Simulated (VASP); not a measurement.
A convergence study with VASP on PbSe (rock salt): one setting is varied, all else stays as given below, so the limit is that of these other settings. Each run relaxes cell and ions from the cell shown.

```
CELL_PARAMETERS angstrom
      0.00000     3.06000     3.06000
      3.06000     0.00000     3.06000
      3.06000     3.06000     0.00000
ATOMIC_POSITIONS crystal
  Pb 0.00000 0.00000 0.00000
  Se 0.50000 0.50000 0.50000
```

Computed with PBEsol GGA, VASP's PBE PAW potentials (set 64) (plane waves; VASP). The tightest run used: 550 eV cut-off, 11×11×11 Γ-centred mesh, Gaussian smearing of 0.050 eV, potentials Pb_d Se.

Gaps are read on the run's mesh, without spin–orbit coupling. The band edges of PbSe lie at L, which even Γ-centred meshes contain and odd ones miss, so the gaps on odd meshes, the tightest one included, are too wide and aren't the crystal's gap.

| setting | relaxed volume (Å³/atom) | E (eV/atom) | gap on the mesh (eV) | irreducible k-points |
|---|---|---|---|---|
| 2×2×2 mesh | 32.703 | -3.7460 | 0.301 | 3 |
| 3×3×3 mesh | 27.865 | -4.5229 | 1.982 | 4 |
| 4×4×4 mesh | 28.409 | -4.4542 | 0.173 | 8 |
| 5×5×5 mesh | 28.308 | -4.4658 | 1.131 | 10 |

Task: These are the cheaper rows. Estimate the results at 11×11×11 mesh, and how far the last row shown lies from them.

Result: 
| quantity | tightest run | last row shown is off by |
|---|---|---|
| relaxed volume (Å³/atom) | 28.413 | -0.104 |
| E (eV/atom) | -4.4585 | -0.0073 |
| gap on the mesh (eV) | 0.531 | 0.600 |

The compound is PbSe in the rock salt structure.
